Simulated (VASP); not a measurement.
# BaCa (Pm-3m) in VASP: a series of runs

The runs below take BaCa through single point, relaxation of cell and atoms, with PBEsol.

Program: VASP 6.6.1. These are calculated values, not measurements. Logs are shortened: lines on timing, memory, paths and dates and some standing lists are left out, and cuts for length are marked.

## Step 1: The structure

Symmetry: Pm-3m, No. 221, cubic system. Conventional cell: a = 4.624 Å, b = 4.624 Å, c = 4.624 Å, α = 90.00°, β = 90.00°, γ = 90.00°. Ba (site symmetry m-3m) has 8 Ca at 4.00 Å as nearest neighbours. Ca (site symmetry m-3m) has 8 Ba at 4.00 Å as nearest neighbours.

The cell comes from a database or a generator and needn't be the stable form of this composition.

## Step 2: Single point, PBEsol

INCAR

```
PREC = Accurate
ENCUT = 520
EDIFF = 1E-6
ISMEAR = 0
SIGMA = 0.1
LREAL = F
LASPH = T
NELM = 100
ALGO = Normal
ISIF = 2
LWAVE = F
LCHARG = T
GGA = PS
LELF = T
LVHAR = T
NBANDS = 17
```

KPOINTS

```
regular mesh
0
Gamma
  10 10 10
```

POSCAR

```
BaCa
1.0
    4.6238588465      0.0000000000      0.0000000000
    0.0000000000      4.6238588465      0.0000000000
    0.0000000000      0.0000000000      4.6238588465
Ba Ca
1 1
Direct
    0.5000000000      0.5000000000      0.5000000000
    0.0000000000      0.0000000000      0.0000000000
```

Potentials or basis: VASP PAW PBE potentials, release 64 (Ba_sv, Ca_sv).

On the command line:

```sh
$ cat potpaw_PBE.64/Ba_sv/POTCAR potpaw_PBE.64/Ca_sv/POTCAR > POTCAR
$ mpirun -np 1 vasp_std > vasp.out
```

OUTCAR:

```text
PREC = Accurate
   ENCUT = 520
   EDIFF = 1E-6
   ISMEAR = 0
   LREAL = F
   LASPH = T
   NELM = 100
   ISIF = 2
   GGA = PS

 ion  position               nearest neighbor table
   1  0.500  0.500  0.500-
   2  0.000  0.000  0.000-

  LATTYP: Found a simple cubic cell.
 ALAT       =     4.6238588465

  Lattice vectors:

 A1 = (   4.6238588465,   0.0000000000,   0.0000000000)
 A2 = (   0.0000000000,   4.6238588465,   0.0000000000)
 A3 = (   0.0000000000,   0.0000000000,   4.6238588465)

Analysis of symmetry for initial positions (statically):
=====================================================================
 Subroutine PRICEL returns:
 Original cell was already a primitive cell.

 Routine SETGRP: Setting up the symmetry group for a
 simple cubic supercell.

 Subroutine GETGRP returns: Found 48 space group operations
 (whereof 48 operations were pure point group operations)
 out of a pool of 48 trial point group operations.

The static configuration has the point symmetry O_h .

Analysis of symmetry for dynamics (positions and initial velocities):
=====================================================================
 Subroutine PRICEL returns:
 Original cell was already a primitive cell.

 Routine SETGRP: Setting up the symmetry group for a
 simple cubic supercell.

 Subroutine GETGRP returns: Found 48 space group operations
 (whereof 48 operations were pure point group operations)
 out of a pool of 48 trial point group operations.

The dynamic configuration has the point symmetry O_h .

 Subroutine INISYM returns: Found 48 space group operations
 (whereof 48 operations are pure point group operations),
 and found     1 'primitive' translations

----------------------------------------------------------------------------------------

                                     Primitive cell

  volume of cell :      98.8584

  direct lattice vectors                    reciprocal lattice vectors
     4.623858847  0.000000000  0.000000000     0.216269578  0.000000000  0.000000000
     0.000000000  4.623858847  0.000000000     0.000000000  0.216269578  0.000000000
     0.000000000  0.000000000  4.623858847     0.000000000  0.000000000  0.216269578

  length of vectors
     4.623858847  4.623858847  4.623858847     0.216269578  0.216269578  0.216269578

  position of ions in fractional coordinates (direct lattice)
     0.500000000  0.500000000  0.500000000
     0.000000000  0.000000000  0.000000000
[... 76 lines left out ...]
   NELM   =    100;   NELMIN=  2; NELMDL= -5     # of ELM steps
   EDIFF  = 0.1E-05   stopping-criterion for ELM
   LREAL  =      F    real-space projection
   EDIFFG = 0.1E-04   stopping-criterion for IOM
   NSW    =      0    number of steps for IOM
   IBRION =     -1    ionic relax: 0-MD 1-quasi-New 2-CG
   NFREE  =      0    steps in history (QN), initial steepest desc. (CG)
   ISIF   =      2    stress and relaxation
   ISYM   =      2    0-nonsym 1-usesym 2-fastsym
   POTIM  = 0.5000    time-step for ionic-motion
   TEBEG  =    0.0;   TEEND  =   0.0 temperature during run
   PSTRESS=    0.0 pullay stress
   NELECT =      20.0000    total number of electrons
   NUPDOWN=      -1.0000    fix difference up-down
   EMIN   =  10.00;   EMAX   =-10.00  energy-range for DOS
   EFERMI =   0.00;   METHOD = LEGACY
   ISMEAR =     0;   SIGMA  =   0.10  broadening in eV -4-tet -1-fermi 0-gaus
   EFERMI_NEDOS =   21; number of points for ismear=-14 and -15
   IALGO  =     38    algorithm
   IMIX   =      4    mixing-type and parameters
     AMIX     =   0.40;   BMIX     =  1.00
     AMIX_MAG =   1.60;   BMIX_MAG =  1.00
  volume/ion in A,a.u.               =      49.43       333.56
  Fermi-wavevector in a.u.,A,eV,Ry     =   0.961052  1.816125 12.566628  0.923621
  Thomas-Fermi vector in A             =   2.090390
   LORBIT       =      0    0 simple, 1 ext, 2 COOP (PROOUT), +10 PAW based schemes
   GGA     = PS    functional components
   LHFCALC =     F    Hartree Fock is set to
   AEXX    =    0.0000 exact exchange contribution
   IVDW    =     0    specifies the selected vdW correction
   LEPSILON=     F    determine dielectric tensor
   LRPA    =     F    only Hartree local field effects (RPA)
 non-spin polarized calculation
 Gauss-broadening in eV      SIGMA  =   0.10
  energy-cutoff  :      520.00
  volume of cell :       98.86
 maximum number of plane-waves:      2685
 NGX is ok and might be reduce to    36
   NGX = 17   NGY = 17   NGZ = 17

 number of electron      20.0000003 magnetization

 Free energy of the ion-electron system (eV)
  ---------------------------------------------------
  ext. energy  EPLUGINS =         0.00000000
  ---------------------------------------------------
  free energy    TOTEN  =        -4.22992107 eV

  energy without entropy =       -4.21092123  energy(sigma->0) =       -4.22042115

 E-fermi :   1.8534     XC(G=0):  -7.8389

 val. band max:        1.8504849226   @ k =   0.5000   0.4000   0.3000
 cond. band min:       1.8579424226   @ k =   0.3000   0.3000   0.2000
 fundamental gap:      0.0074575000
 Fermi energy:         1.8533986719

 k-point     1 :       0.0000    0.0000    0.0000
  band No.  band energies     occupation
      1     -40.1396      2.00000
      2     -26.5673      2.00000
      3     -21.1969      2.00000
      4     -21.1969      2.00000
      5     -21.1969      2.00000
      6     -11.6871      2.00000
[... 457 lines left out ...]
      4     -21.1971      2.00000
      5     -21.1971      2.00000
      6     -11.8198      2.00000
[... 9 lines left out ...]
     16       4.6288      0.00000
     17       4.6897      0.00000

 [... further k-points ...]

------------------------ aborting loop because EDIFF is reached ----------------------------------------

  FORCE on cell =-STRESS in cart. coord.  units (eV):
  Direction    XX          YY          ZZ          XY          YZ          ZX
  --------------------------------------------------------------------------------------
  -------------------------------------------------------------------------------------
  Total        0.0333028      0.0333028      0.0333028      0.0000000      0.0000000      0.0000000
  in kB        0.5397317      0.5397317      0.5397317      0.0000000      0.0000000      0.0000000
  external PRESSURE =       0.5397317 kB  Pullay stress =       0.0000000 kB

 VOLUME and BASIS-vectors are now :
 -----------------------------------------------------------------------------
  energy-cutoff  :      520.00
  volume of cell :       98.86
      direct lattice vectors                 reciprocal lattice vectors
     4.623858847  0.000000000  0.000000000     0.216269578  0.000000000  0.000000000
     0.000000000  4.623858847  0.000000000     0.000000000  0.216269578  0.000000000
     0.000000000  0.000000000  4.623858847     0.000000000  0.000000000  0.216269578

 POSITION                                       TOTAL-FORCE (eV/Angst)
 -----------------------------------------------------------------------------------
      2.31193      2.31193      2.31193         0.000000      0.000000      0.000000
      0.00000      0.00000      0.00000         0.000000      0.000000      0.000000
 -----------------------------------------------------------------------------------
    total drift:                                0.000000      0.000000      0.000000

  FREE ENERGIE OF THE ION-ELECTRON SYSTEM (eV)
  ---------------------------------------------------
  free  energy   TOTEN  =        -4.2299210660 eV

  energy  without entropy=       -4.2109212346  energy(sigma->0) =       -4.22042115
```

OSZICAR:

```text
N       E                     dE             d eps       ncg     rms          rms(c)
DAV:   1     0.155643614912E+03    0.15564E+03   -0.89618E+03  1904   0.102E+03
DAV:   2     0.498826093622E+01   -0.15066E+03   -0.14758E+03  2514   0.248E+02
DAV:   3    -0.373867185968E+01   -0.87269E+01   -0.86354E+01  2834   0.563E+01
DAV:   4    -0.424163502899E+01   -0.50296E+00   -0.50200E+00  2911   0.103E+01
DAV:   5    -0.424865839091E+01   -0.70234E-02   -0.70219E-02  2797   0.130E+00    0.295E+00
DAV:   6    -0.423620574259E+01    0.12453E-01   -0.15398E-02  2886   0.953E-01    0.171E+00
DAV:   7    -0.422978035977E+01    0.64254E-02   -0.24311E-02  2566   0.126E+00    0.938E-02
DAV:   8    -0.422990360327E+01   -0.12324E-03   -0.95491E-04  2821   0.170E-01    0.337E-02
DAV:   9    -0.422991841416E+01   -0.14811E-04   -0.28929E-05  2795   0.334E-02    0.115E-02
DAV:  10    -0.422992152744E+01   -0.31133E-05   -0.96824E-06  2541   0.233E-02    0.485E-03
DAV:  11    -0.422992106597E+01    0.46147E-06   -0.38214E-07  1609   0.497E-03
   1 F= -.42299211E+01 E0= -.42204212E+01  d E =-.189998E-01
```

It took 23 s on 1 thread of Intel Xeon 6975P-C (Granite Rapids), shared host; peak memory 0.26 GiB.

What came out:

* Free energy: -4.2299 eV
* Pressure: 0.1 GPa
* Band gap on the k mesh: none (metal or under the smearing width)

Levels at points of the mesh, in eV from the Fermi level:
```
           k point  band 7  band 8  band 9  band 10  band 11  band 12  band 13  band 14
(0.00, 0.00, 0.00)  -13.54  -13.54   -3.36    -0.31    -0.31     2.15     2.15     2.15
(0.50, 0.00, 0.00)  -13.53  -13.53   -1.44    -1.21     0.97     1.25     1.89     1.89
(0.50, 0.50, 0.00)  -13.71  -13.51   -1.38    -0.46     0.88     0.88     1.06     1.06
(0.50, 0.50, 0.50)  -13.69  -13.69   -0.23    -0.23    -0.23     1.28     1.28     1.28
```

Caveat: the PAW data sets were made with another functional, which shifts forces and pressure a little.

## Step 3: Relaxation of cell and atoms, PBEsol

This run uses another cell than the first one, of 52.14 Å³/atom, 1.055 times its volume.

INCAR

```
PREC = Accurate ; ENCUT = 600
EDIFF = 1E-7 ; ISMEAR = 0
SIGMA = 0.1 ; LREAL = False
LASPH = True ; NELM = 100
ALGO = Normal ; ISIF = 3
LWAVE = False ; LCHARG = False
GGA = PS ; IBRION = 2
NSW = 100 ; EDIFFG = -0.005
```

KPOINTS

```
Automatic mesh
0
Gamma
  10 10 10
```

POSCAR

```
BaCa
1.0
    4.7068173994      0.0000000000      0.0000000000
    0.0000000000      4.7068173994      0.0000000000
    0.0000000000      0.0000000000      4.7068173994
Ba Ca
1 1
Direct
    0.5000000000      0.5000000000      0.5000000000
    0.0000000000      0.0000000000      0.0000000000
```

Potentials or basis: VASP PAW PBE potentials, release 64 (Ba_sv, Ca_sv).

On the command line:

```sh
$ cat potpaw_PBE.64/Ba_sv/POTCAR potpaw_PBE.64/Ca_sv/POTCAR > POTCAR
$ mpirun -np 1 vasp_std > vasp.out
```

Wall time 1.7 min (1 thread of Intel Xeon 6975P-C (Granite Rapids), shared host); peak memory 0.34 GiB.

The run converged. Its results:

- Free energy: -4.2303 eV
- Relaxed volume: 49.69 Å³/atom
- Relaxed cell: a = 4.632 Å, b = 4.632 Å, c = 4.632 Å, α = 90.00°, β = 90.00°, γ = 90.00°
- Space group after relaxing (to 0.05 Å): Pm-3m (No. 221)
- Energy gained by relaxing: 4.3 meV/atom
- Ionic steps: 4
- Pressure after relaxing: 0.0 GPa
- Band gap on the k mesh: none (metal or under the smearing width)

Step by step:
| step | energy change (eV) | largest force (eV/Å) | pressure (GPa) | volume (Å³) |
| --- | --- | --- | --- | --- |
| 1 | 0.0000 | 0.0000 | -0.55 | 104.28 |
| 2 | -0.0068 | 0.0000 | -0.26 | 101.60 |
| 3 | -0.0087 | 0.0000 | -0.02 | 99.51 |
| 4 | -0.0087 | 0.0000 | 0.00 | 99.38 |

Final structure:
```xyz
2
Lattice="4.6319 0.0000 0.0000 0.0000 4.6319 0.0000 0.0000 0.0000 4.6319" Properties=species:S:1:pos:R:3 pbc="T T T"
Ba    2.3160    2.3160    2.3160
Ca    0.0000    0.0000    0.0000
```

Levels at points of the mesh, in eV from the Fermi level:
| k point | band 7 | band 8 | band 9 | band 10 | band 11 | band 12 | band 13 | band 14 |
| --- | --- | --- | --- | --- | --- | --- | --- | --- |
| (0.00, 0.00, 0.00) | -13.55 | -13.55 | -3.36 | -0.30 | -0.30 | 2.15 | 2.15 | 2.15 |
| (0.50, 0.00, 0.00) | -13.54 | -13.54 | -1.44 | -1.21 | 0.97 | 1.25 | 1.89 | 1.89 |
| (0.50, 0.50, 0.00) | -13.72 | -13.52 | -1.38 | -0.46 | 0.87 | 0.87 | 1.06 | 1.06 |
| (0.50, 0.50, 0.50) | -13.70 | -13.70 | -0.23 | -0.23 | -0.23 | 1.27 | 1.27 | 1.27 |

Caveat: the PAW data sets were made with another functional, which shifts forces and pressure a little. Spin-orbit coupling is left out, which matters for the levels of Ba.
